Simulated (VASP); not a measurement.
# TeP (I-4m2) in VASP: further runs, part 2 of 2

VASP 6.6.1. The steps go on from the part before.

### 3 Relaxation of the atoms, PBEsol

The input, INCAR:

```
PREC     = Accurate       # precision mode
ENCUT    = 520            # plane-wave cutoff, eV
EDIFF    = 1E-6           # SCF threshold, eV
ISMEAR   = 0              # smearing method
SIGMA    = 0.05           # smearing width, eV
LREAL    = F              # projectors in reciprocal space
LASPH    = T              # aspherical terms in the spheres
NELM     = 80             # most SCF steps
ALGO     = Fast           # electronic algorithm
ISIF     = 2              # what is computed and relaxed
LWAVE    = F              # write WAVECAR
LCHARG   = F              # write CHGCAR
GGA      = PS             # functional
IBRION   = 2              # ionic algorithm
NSW      = 40             # ionic steps
EDIFFG   = -0.01          # ionic threshold
```

The input, KPOINTS:

```
Automatic mesh
0
Gamma
  8 8 8
```

The input, POSCAR:

```
TeP
1.0
   -2.2492180000      2.2492180000      3.0008357100
    2.2492180000     -2.2492180000      3.0008357100
    2.2492180000      2.2492180000     -3.0008357100
Te P
1 1
Direct
    0.0000000000      0.0000000000      0.0000000000
    0.2500000000      0.7500000000      0.5000000000
```

Potentials or basis: VASP PAW PBE potentials, release 64 (Te, P).

Command:

```
cat potpaw_PBE.64/Te/POTCAR potpaw_PBE.64/P/POTCAR > POTCAR
mpirun -np 1 vasp_std > vasp.out
```

Wall time 13 s (1 thread of Intel Xeon 6975P-C (Granite Rapids), shared host); peak memory 0.22 GiB.

It converged, with:

```
Free energy             : -7.9373 eV
Pressure after relaxing : 1.1 GPa
Band gap on the k mesh  : none (metal or under the smearing width)
```

Stress tensor (GPa, compression positive):
```
 1.97  0.00  0.00
 0.00  1.97  0.00
 0.00  0.00 -0.55
```

Final structure:
```yaml
crystal:
  lattice:
    - [-2.24922, 2.24922, 3.00084]
    - [2.24922, -2.24922, 3.00084]
    - [2.24922, 2.24922, -3.00084]
  atoms:
    - { symbol: Te, position: [0.00000, 0.00000, 0.00000] }
    - { symbol: P, position: [0.25000, 0.75000, 0.50000] }
```

Levels at points of the mesh, in eV from the Fermi level:
```
           k point  band 3  band 4  band 5  band 6  band 7  band 8  band 9
(0.00, 0.00, 0.00)   -3.40   -3.40   -3.03   -0.70   -0.46   -0.46    4.01
(0.50, 0.00, 0.00)   -4.30   -3.95   -3.56    0.58    0.67    3.26    5.96
(0.50, 0.50, 0.00)   -5.00   -4.97   -1.74   -1.32    3.37    3.44    5.45
(0.50, 0.50, 0.50)   -5.27   -5.27   -2.01   -1.56    3.57    3.57    5.82
```

Caveat: the relaxation stopped at its first step, so nothing moved; the PAW data sets were made with another functional, which shifts forces and pressure a little. The run has no spin-orbit coupling, so splittings on Te are missing.

### 4 Single point, vdW-DF (cell strained at random at fixed volume)

The input, run.py:

```python
from ase.calculators.vasp import Vasp
from ase.dft.bandgap import bandgap
from ase.io import read

atoms = read('TeP.xyz')
calc = Vasp(
    directory='calc',
    xc='vdw-df',
    pp='PBE',
    setups={'base': 'minimal', 'P': '_h'},
    prec='Accurate',
    encut=900,
    ediff=1e-06,
    ismear=-1,
    sigma=0.05,
    lreal=False,
    lasph=True,
    nelm=60,
    algo='Normal',
    isif=2,
    lwave=False,
    lcharg=False,
    kpts=[8, 8, 8],
    gamma=True,
)
atoms.calc = calc

print('energy (eV):', atoms.get_potential_energy())
print('free energy (eV):', atoms.get_potential_energy(force_consistent=True))
print('forces (eV/A):')
print(atoms.get_forces())
print('stress (eV/A^3, Voigt):', atoms.get_stress())
print('Fermi level (eV):', calc.get_fermi_level())
gap, top, bottom = bandgap(calc)
print('band gap (eV):', gap, 'from (spin, k, band)', top, 'to', bottom)
```

The input, TeP.xyz:

```xyz
2
Lattice="-2.1926150000 2.2295090000 2.9953850000 2.1975750000 -2.2441340000 3.0100640000 2.2584090000 2.3099280000 -3.0063460000" Properties=species:S:1:pos:R:3 pbc="T T T"
Te     0.0000000000      0.0000000000      0.0000000000
P      2.2292320000      0.0292407500      1.5032212500
```

Potentials or basis: VASP PAW PBE potentials, release 64 (Te, P_h).

Command:

```
python run.py
```

The log of the run:

```text
<dir> UserWarning: vdW has been enabled, however no location for the vdw_kernel.bindat file has been specified. Set ASE_VASP_VDW environment variable to copy the vdW kernel.
  warnings.warn(
energy (eV): -2.7520353
free energy (eV): -2.7582534
forces (eV/A):
[[-0.00461211 -0.00761513 -0.004679  ]
 [ 0.00461211  0.00761513  0.004679  ]]
stress (eV/A^3, Voigt): [-3.89313320e-02 -4.51692539e-02 -2.61545406e-02  4.89251235e-04
  3.43753549e-05 -3.16231365e-03]
Fermi level (eV): 5.47850254
band gap (eV): 0.0 from (spin, k, band) (None, None, None) to (None, None, None)
```

OUTCAR:

```text
ENCUT = 900.000000
   EDIFF = 1.00e-06
   GGA = RE
   PREC = Accurate
   ISIF = 2
   ISMEAR = -1
   NELM = 60
   LASPH = .TRUE.
   LREAL = .FALSE.

 ion  position               nearest neighbor table
   1  0.000  0.000  0.000-   2 2.68   2 2.69   2 2.72   2 2.73
   2  0.250  0.750  0.500-   1 2.68   1 2.69   1 2.72   1 2.73

  LATTYP: Found a triclinic cell.
 ALAT       =     9.5618390131
 B/A-ratio  =     0.6280663006
[... 491 lines left out ...]
  in kB       62.3748699     72.3691225     41.9041934      5.0665855     -0.7838642     -0.0550754
  external PRESSURE =      58.8827286 kB  Pullay stress =       0.0000000 kB

 VOLUME and BASIS-vectors are now :
 -----------------------------------------------------------------------------
  energy-cutoff  :      900.00
  volume of cell :       60.72
      direct lattice vectors                 reciprocal lattice vectors
    -2.192615000  2.229509000  2.995385000    -0.003398747  0.220744272  0.167055826
     2.197575000 -2.244134000  3.010064000     0.224320622 -0.002849667  0.166323233
     2.258409000  2.309928000 -3.006346000     0.221211688  0.217086258  0.000345965

 POSITION                                       TOTAL-FORCE (eV/Angst)
 -----------------------------------------------------------------------------------
      0.00000      0.00000      0.00000        -0.004612     -0.007615     -0.004679
      2.22923      0.02924      1.50322         0.004612      0.007615      0.004679
 -----------------------------------------------------------------------------------
    total drift:                               -0.000024     -0.000128     -0.000453

  FREE ENERGIE OF THE ION-ELECTRON SYSTEM (eV)
  ---------------------------------------------------
  free  energy   TOTEN  =        -2.7582533972 eV

  energy  without entropy=       -2.7458172074  energy(sigma->0) =       -2.75203530

Total vdW correction in eV:      2.2462524
```

INCAR:

```text
AGGAC = 0.000000
ENCUT = 900.000000
SIGMA = 0.050000
EDIFF = 1.00e-06
ALGO = Normal
GGA = RE
PREC = Accurate
ISIF = 2
ISMEAR = -1
NELM = 60
LASPH = .TRUE.
LCHARG = .FALSE.
LUSE_VDW = .TRUE.
LWAVE = .FALSE.
LREAL = .FALSE.
```

It took 3.3 min on 1 thread of Intel Xeon 6975P-C (Granite Rapids), shared host; peak memory 1 GiB.

What came out:

```
Free energy            : -2.7583 eV
Pressure               : 5.9 GPa
Largest force          : 0.010 eV/Å
Band gap on the k mesh : none (metal or under the smearing width)
```

Forces in eV/Å, atoms in the order of the input:
```
Te  -0.005 -0.008 -0.005
P    0.005  0.008  0.005
```

Caveat: the PAW data sets were made with another functional, which shifts forces and pressure a little.

### 5 For comparison

An earlier run on the cell as given: functional PBE; potentials or basis VASP PAW PBE potentials, release 64 (Te, P); cutoff 520 eV; k mesh 8 × 8 × 8; occupations fermi-dirac, width 0.05 eV; no spin polarisation.

* Pressure: 3.2 GPa
* Band gap on the k mesh: none (metal or under the smearing width)

### 6 Summary

| task | level | potentials or basis | cell | cutoff (eV) | smearing | gap on the mesh (eV) | pressure (GPa) |
| --- | --- | --- | --- | --- | --- | --- | --- |
| relaxation of cell and atoms | PBE | VASP PAW PBE potentials, release 64 (Te, P) | relaxed | 600 | gaussian 0.05 eV | none | 0.0 |
| relaxation of the atoms | PBEsol | VASP PAW PBE potentials, release 64 (Te, P) | atoms relaxed | 520 | gaussian 0.05 eV | none | 1.1 |
| single point | vdW-DF | VASP PAW PBE potentials, release 64 (Te, P_h) | cell strained at random at fixed volume | 900 | fermi-dirac 0.05 eV | none | 5.9 |
| single point | PBE | VASP PAW PBE potentials, release 64 (Te, P) | as given | 520 | fermi-dirac 0.05 eV | none | 3.2 |

Alike in all rows: no spin polarisation; k mesh 8 × 8 × 8.

Caveats: the PAW data sets were made with another functional, which shifts forces and pressure a little (some runs); the relaxation stopped at its first step, so nothing moved (some runs).

Total energies depend on the potentials used, so only differences within one code and one set of settings carry meaning.
